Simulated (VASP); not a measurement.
# Cd3Ag (Pm-3m) in VASP: notebook

The runs below take Cd3Ag through single point, relaxation of cell and atoms, with PBEsol.

Everything below comes from runs of VASP 6.6.1. Logs are shortened: lines on timing, memory, paths and dates and some standing lists are left out, and cuts for length are marked.

**1. The cell of the first run**

Symmetry: Pm-3m, No. 221, cubic system. Conventional cell: a = 4.256 Å, b = 4.256 Å, c = 4.256 Å, α = 90.00°, β = 90.00°, γ = 90.00°. Within 4.0 Å of Cd (site symmetry 4/mmm) lie 8 Cd at 3.01 Å and 4 Ag at 3.01 Å. Ag (site symmetry m-3m) has 12 Cd at 3.01 Å within 4.0 Å.

**2. Single point, PBEsol**

Input file INCAR:

```
ALGO = Normal
EDIFF = 1E-6
ENCUT = 500
GGA = PS
GGA_COMPAT = F
ISIF = 2
ISMEAR = -1
LASPH = T
LCHARG = F
LREAL = F
LWAVE = F
NBANDS = 32
NELM = 120
PREC = Accurate
SIGMA = 0.1
```

Input file KPOINTS:

```
k-points
0
Gamma
  6 6 6
```

Input file POSCAR:

```
Cd3Ag
1.0
    4.2564650656      0.0000000000      0.0000000000
    0.0000000000      4.2564650656      0.0000000000
    0.0000000000      0.0000000000      4.2564650656
Cd Ag
3 1
Direct
    0.0000000000      0.0000000000      0.0000000000
    0.0000000000      0.5000000000      0.5000000000
    0.5000000000      0.0000000000      0.5000000000
    0.5000000000      0.5000000000      0.0000000000
```

Potentials or basis: VASP PAW PBE potentials, release 64 (Cd, Ag).

Launch:

```sh
cat potpaw_PBE.64/Cd/POTCAR potpaw_PBE.64/Ag/POTCAR > POTCAR
mpirun -np 1 vasp_std > vasp.out
```

OUTCAR:

```text
EDIFF = 1E-6
   ENCUT = 500
   GGA = PS
   ISIF = 2
   ISMEAR = -1
   LASPH = T
   LREAL = F
   NELM = 120
   PREC = Accurate

 ion  position               nearest neighbor table
   1  0.000  0.000  0.000-   2 3.01   3 3.01   4 3.01   2 3.01   3 3.01   2 3.01   4 3.01   2 3.01
                             3 3.01   4 3.01   3 3.01   4 3.01
   2  0.000  0.500  0.500-   1 3.01   3 3.01   4 3.01   1 3.01   4 3.01   1 3.01   3 3.01   1 3.01
                             3 3.01   4 3.01   4 3.01   3 3.01
   3  0.500  0.000  0.500-   1 3.01   2 3.01   4 3.01   1 3.01   4 3.01   2 3.01   4 3.01   4 3.01
                             1 3.01   2 3.01   1 3.01   2 3.01
   4  0.500  0.500  0.000-   1 3.01   2 3.01   3 3.01   2 3.01   3 3.01   1 3.01   3 3.01   3 3.01
                             1 3.01   2 3.01   2 3.01   1 3.01

  LATTYP: Found a simple cubic cell.
 ALAT       =     4.2564650656

  Lattice vectors:

 A1 = (   4.2564650656,   0.0000000000,   0.0000000000)
 A2 = (   0.0000000000,   4.2564650656,   0.0000000000)
 A3 = (   0.0000000000,   0.0000000000,   4.2564650656)

Analysis of symmetry for initial positions (statically):
=====================================================================
 Subroutine PRICEL returns:
 Original cell was already a primitive cell.

 Routine SETGRP: Setting up the symmetry group for a
 simple cubic supercell.

 Subroutine GETGRP returns: Found 48 space group operations
 (whereof 16 operations were pure point group operations)
 out of a pool of 48 trial point group operations.

The static configuration has the point symmetry D_4h.
 The point group associated with its full space group is O_h .

Analysis of symmetry for dynamics (positions and initial velocities):
=====================================================================
 Subroutine PRICEL returns:
 Original cell was already a primitive cell.

 Routine SETGRP: Setting up the symmetry group for a
 simple cubic supercell.

 Subroutine GETGRP returns: Found 48 space group operations
 (whereof 16 operations were pure point group operations)
 out of a pool of 48 trial point group operations.

The dynamic configuration has the point symmetry D_4h.
 The point group associated with its full space group is O_h .

 Subroutine INISYM returns: Found 48 space group operations
 (whereof 16 operations are pure point group operations),
 and found     1 'primitive' translations

----------------------------------------------------------------------------------------

                                     Primitive cell

  volume of cell :      77.1165

  direct lattice vectors                    reciprocal lattice vectors
     4.256465066  0.000000000  0.000000000     0.234936734  0.000000000  0.000000000
     0.000000000  4.256465066  0.000000000     0.000000000  0.234936734  0.000000000
     0.000000000  0.000000000  4.256465066     0.000000000  0.000000000  0.234936734

  length of vectors
     4.256465066  4.256465066  4.256465066     0.234936734  0.234936734  0.234936734

  position of ions in fractional coordinates (direct lattice)
     0.000000000  0.000000000  0.000000000
     0.000000000  0.500000000  0.500000000
     0.500000000  0.000000000  0.500000000
     0.500000000  0.500000000  0.000000000

  ion indices of the primitive-cell ions
   primitive index   ion index
                 1           1
                 2           2
                 3           3
                 4           4

----------------------------------------------------------------------------------------

 KPOINTS: k-points

Automatic generation of k-mesh.
 Grid dimensions read from file:
 generate k-points for:    6    6    6

 Generating k-lattice:

  Cartesian coordinates                     Fractional coordinates (reciprocal lattice)
     0.039156122  0.000000000  0.000000000     0.166666667  0.000000000  0.000000000
     0.000000000  0.039156122  0.000000000     0.000000000  0.166666667  0.000000000
     0.000000000  0.000000000  0.039156122     0.000000000  0.000000000  0.166666667

  Length of vectors
     0.039156122  0.039156122  0.039156122

  Shift w.r.t. Gamma in fractional coordinates (k-lattice)
     0.000000000  0.000000000  0.000000000

 Subroutine IBZKPT returns following result:
 ===========================================

 Found     20 irreducible k-points:

 Following reciprocal coordinates:
            Coordinates               Weight
  0.000000  0.000000  0.000000      1.000000
  0.166667  0.000000  0.000000      6.000000
  0.333333  0.000000  0.000000      6.000000
  0.500000  0.000000  0.000000      3.000000
  0.166667  0.166667  0.000000     12.000000
  0.333333  0.166667  0.000000     24.000000
[... 12 lines left out ...]
  0.500000  0.500000  0.333333      6.000000
  0.500000  0.500000  0.500000      1.000000
   k-points           NKPTS =     20   k-points in BZ     NKDIM =     20   number of bands    NBANDS=     32
   number of dos      NEDOS =    301   number of ions     NIONS =      4
   total plane-waves  NPLWV =  32768
   dimension x,y,z NGX =    32 NGY =   32 NGZ =   32
   dimension x,y,z NGXF=    64 NGYF=   64 NGZF=   64
   ions per type =               3   1
   NGX,Y,Z   is equivalent  to a cutoff of  12.50, 12.50, 12.50 a.u.
   NGXF,Y,Z  is equivalent  to a cutoff of  25.00, 25.00, 25.00 a.u.
 SYSTEM =  unknown system
   PREC   = accura    normal or accurate (medium, high low for compatibility)
   ISTART =      0    job   : 0-new  1-cont  2-samecut
   ICHARG =      2    charge: 1-file 2-atom 10-const
   ISPIN  =      1    spin polarized calculation?
   LNONCOLLINEAR =      F non collinear calculations
   LSORBIT =      F    spin-orbit coupling
   LASPH  =      T    aspherical Exc in radial PAW
   ENCUT  =  500.0 eV  36.75 Ry    6.06 a.u.   7.76  7.76  7.76*2*pi/ulx,y,z
   NELM   =    120;   NELMIN=  2; NELMDL= -5     # of ELM steps
   EDIFF  = 0.1E-05   stopping-criterion for ELM
   LREAL  =      F    real-space projection
   EDIFFG = 0.1E-04   stopping-criterion for IOM
   NSW    =      0    number of steps for IOM
   IBRION =     -1    ionic relax: 0-MD 1-quasi-New 2-CG
   NFREE  =      0    steps in history (QN), initial steepest desc. (CG)
   ISIF   =      2    stress and relaxation
   ISYM   =      2    0-nonsym 1-usesym 2-fastsym
   POTIM  = 0.5000    time-step for ionic-motion
   TEBEG  =    0.0;   TEEND  =   0.0 temperature during run
   PSTRESS=    0.0 pullay stress
   NELECT =      47.0000    total number of electrons
   NUPDOWN=      -1.0000    fix difference up-down
   EMIN   =  10.00;   EMAX   =-10.00  energy-range for DOS
   EFERMI =   0.00;   METHOD = LEGACY
   ISMEAR =    -1;   SIGMA  =   0.10  broadening in eV -4-tet -1-fermi 0-gaus
   EFERMI_NEDOS =   21; number of points for ismear=-14 and -15
   IALGO  =     38    algorithm
   IMIX   =      4    mixing-type and parameters
     AMIX     =   0.40;   BMIX     =  1.00
     AMIX_MAG =   1.60;   BMIX_MAG =  1.00
  volume/ion in A,a.u.               =      19.28       130.10
  Fermi-wavevector in a.u.,A,eV,Ry     =   1.388007  2.622953 26.212493  1.926564
  Thomas-Fermi vector in A             =   2.512174
   LORBIT       =      0    0 simple, 1 ext, 2 COOP (PROOUT), +10 PAW based schemes
   GGA     = PS    functional components
   LHFCALC =     F    Hartree Fock is set to
   AEXX    =    0.0000 exact exchange contribution
   IVDW    =     0    specifies the selected vdW correction
   LEPSILON=     F    determine dielectric tensor
   LRPA    =     F    only Hartree local field effects (RPA)
 non-spin polarized calculation
  energy-cutoff  :      500.00
  volume of cell :       77.12
 maximum number of plane-waves:      1980
 NGX is ok and might be reduce to    32
   NGX = 15   NGY = 15   NGZ = 15

 number of electron      47.0000001 magnetization

 Free energy of the ion-electron system (eV)
  ---------------------------------------------------
  ext. energy  EPLUGINS =         0.00000000
  ---------------------------------------------------
  free energy    TOTEN  =        -7.02540855 eV

  energy without entropy =       -6.98342585  energy(sigma->0) =       -7.00441720

 E-fermi :   4.5641     XC(G=0): -11.8111

 val. band max:        4.3690904205   @ k =   0.5000   0.3333   0.3333
 cond. band min:       4.5898712416   @ k =   0.3333   0.3333   0.0000
 fundamental gap:      0.2207808211
 Fermi energy:         4.5640528239

 k-point     1 :       0.0000    0.0000    0.0000
  band No.  band energies     occupation
      1      -5.6497      2.00000
      2      -5.4525      2.00000
      3      -5.4525      2.00000
      4      -5.4525      2.00000
      5      -5.1877      2.00000
      6      -5.1877      2.00000
[... 24 lines left out ...]
     31      12.5557      0.00000
     32      12.5557      0.00000

 k-point     2 :       0.1667    0.0000    0.0000
  band No.  band energies     occupation
      1      -5.5574      2.00000
      2      -5.4179      2.00000
      3      -5.3667      2.00000
      4      -5.3667      2.00000
      5      -5.1455      2.00000
      6      -5.0961      2.00000
[... 24 lines left out ...]
     31      11.5259      0.00000
     32      12.6918      0.00000

 k-point     3 :       0.3333    0.0000    0.0000
  band No.  band energies     occupation
      1      -5.3385      2.00000
      2      -5.3344      2.00000
      3      -5.1226      2.00000
      4      -5.1226      2.00000
      5      -5.0535      2.00000
      6      -4.8690      2.00000
[... 24 lines left out ...]
     31      12.9197      0.00000
     32      13.8011      0.00000

 k-point     4 :       0.5000    0.0000    0.0000
  band No.  band energies     occupation
      1      -5.2913      2.00000
      2      -5.1899      2.00000
      3      -4.9710      2.00000
      4      -4.8454      2.00000
      5      -4.8454      2.00000
      6      -4.7036      2.00000
[... 514 lines left out ...]
     31      15.6617      0.00000
     32      15.8334      0.00000

 k-point    19 :       0.5000    0.5000    0.3333
  band No.  band energies     occupation
      1      -5.3165      2.00000
      2      -5.2446      2.00000
      3      -5.2446      2.00000
      4      -5.2434      2.00000
      5      -4.8315      2.00000
      6      -4.8315      2.00000
[... 24 lines left out ...]
     31      16.3687      0.00000
     32      17.1926      0.00000

 k-point    20 :       0.5000    0.5000    0.5000
  band No.  band energies     occupation
      1      -5.3976      2.00000
      2      -5.3158      2.00000
      3      -5.3158      2.00000
      4      -5.3158      2.00000
      5      -4.8362      2.00000
      6      -4.8362      2.00000
[... 24 lines left out ...]
     31      18.1342      0.00000
     32      18.1354      0.00000

------------------------ aborting loop because EDIFF is reached ----------------------------------------

  FORCE on cell =-STRESS in cart. coord.  units (eV):
  Direction    XX          YY          ZZ          XY          YZ          ZX
  --------------------------------------------------------------------------------------
  -------------------------------------------------------------------------------------
  Total        0.1128666      0.1128666      0.1128666     -0.0000000     -0.0000000      0.0000000
  in kB        2.3449236      2.3449236      2.3449236     -0.0000000     -0.0000000      0.0000000
  external PRESSURE =       2.3449236 kB  Pullay stress =       0.0000000 kB

 VOLUME and BASIS-vectors are now :
 -----------------------------------------------------------------------------
  energy-cutoff  :      500.00
  volume of cell :       77.12
      direct lattice vectors                 reciprocal lattice vectors
     4.256465066  0.000000000  0.000000000     0.234936734  0.000000000  0.000000000
     0.000000000  4.256465066  0.000000000     0.000000000  0.234936734  0.000000000
     0.000000000  0.000000000  4.256465066     0.000000000  0.000000000  0.234936734

 POSITION                                       TOTAL-FORCE (eV/Angst)
 -----------------------------------------------------------------------------------
      0.00000      0.00000      0.00000         0.000000      0.000000      0.000000
      0.00000      2.12823      2.12823         0.000000      0.000000      0.000000
      2.12823      0.00000      2.12823         0.000000      0.000000      0.000000
      2.12823      2.12823      0.00000         0.000000      0.000000      0.000000
 -----------------------------------------------------------------------------------
    total drift:                                0.000000     -0.000000     -0.000000

  FREE ENERGIE OF THE ION-ELECTRON SYSTEM (eV)
  ---------------------------------------------------
  free  energy   TOTEN  =        -7.0254085539 eV

  energy  without entropy=       -6.9834258509  energy(sigma->0) =       -7.00441720
```

It took 14 s on 1 thread of Intel Xeon 6975P-C (Granite Rapids), shared host; peak memory 0.19 GiB.

Results:

- Free energy: -7.0254 eV
- Pressure: 0.2 GPa

Caveat: the PAW data sets were made with another functional, which shifts forces and pressure a little.

**3. Relaxation of cell and atoms, PBEsol**

This run uses another cell than the first one, of 20.40 Å³/atom, 1.058 times its volume.

Input file INCAR:

```
PREC = Accurate ; ENCUT = 500
EDIFF = 1E-7 ; ISMEAR = -1
SIGMA = 0.1 ; LREAL = F
LASPH = T ; NELM = 120
ALGO = Normal ; ISIF = 3
LWAVE = F ; LCHARG = F
GGA = PS ; IBRION = 2
NSW = 80 ; EDIFFG = -0.02
GGA_COMPAT = F ; NELMIN = 4
```

Input file KPOINTS:

```
regular mesh
0
Gamma
  6 6 6
```

Input file POSCAR:

```
Cd3Ag
1.0
    4.3375000000      0.0000000000      0.0000000000
    0.0000000000      4.3375000000      0.0000000000
    0.0000000000      0.0000000000      4.3375000000
Cd Ag
3 1
Direct
    0.0000000000      0.0000000000      0.0000000000
    0.0000000000      0.5000000000      0.5000000000
    0.5000000000      0.0000000000      0.5000000000
    0.5000000000      0.5000000000      0.0000000000
```

Potentials or basis: VASP PAW PBE potentials, release 64 (Cd, Ag).

Launch:

```sh
cat potpaw_PBE.64/Cd/POTCAR potpaw_PBE.64/Ag/POTCAR > POTCAR
mpirun -np 1 vasp_std > vasp.out
```

Wall time 35 s (1 thread of Intel Xeon 6975P-C (Granite Rapids), shared host); peak memory 0.2 GiB.

The run converged. Its results:

```
Free energy                            : -7.0261 eV
Relaxed volume                         : 19.34 Å³/atom
Relaxed cell                           : a = 4.261 Å, b = 4.261 Å, c = 4.261 Å, α = 90.00°, β = 90.00°, γ = 90.00°
Space group after relaxing (to 0.05 Å) : Pm-3m (No. 221)
Energy gained by relaxing              : 12.0 meV/atom
Ionic steps                            : 3
Pressure after relaxing                : 0.0 GPa
```

Step by step:
```tsv
step	energy change (eV)	largest force (eV/Å)	pressure (GPa)	volume (Å³)
1	0.0000	0.0000	-3.41	81.61
2	-0.0462	0.0000	0.77	76.59
3	-0.0480	0.0000	0.00	77.35
```

Final structure:
```xyz
4
Lattice="4.2608 0.0000 0.0000 0.0000 4.2608 0.0000 0.0000 0.0000 4.2608" Properties=species:S:1:pos:R:3 pbc="T T T"
Cd    0.0000    0.0000    0.0000
Cd    0.0000    2.1304    2.1304
Cd    2.1304    0.0000    2.1304
Ag    2.1304    2.1304    0.0000
```

Levels at points of the mesh, in eV from the Fermi level:
| k point | band 20 | band 21 | band 22 | band 23 | band 24 | band 25 | band 26 | band 27 | band 28 |
| --- | --- | --- | --- | --- | --- | --- | --- | --- | --- |
| (0.00, 0.00, 0.00) | -4.67 | -4.67 | -0.70 | -0.70 | -0.70 | 2.47 | 2.47 | 3.03 | 7.38 |
| (0.50, 0.00, 0.00) | -5.12 | -4.70 | -4.67 | 2.63 | 2.63 | 2.71 | 2.89 | 2.89 | 3.77 |
| (0.50, 0.50, 0.00) | -4.84 | -4.04 | -4.04 | -3.06 | -2.98 | 5.02 | 5.38 | 5.61 | 5.61 |
| (0.50, 0.50, 0.50) | -4.69 | -2.83 | -2.25 | -2.25 | -2.25 | -0.41 | -0.41 | -0.41 | 0.47 |

Caveat: the PAW data sets were made with another functional, which shifts forces and pressure a little.
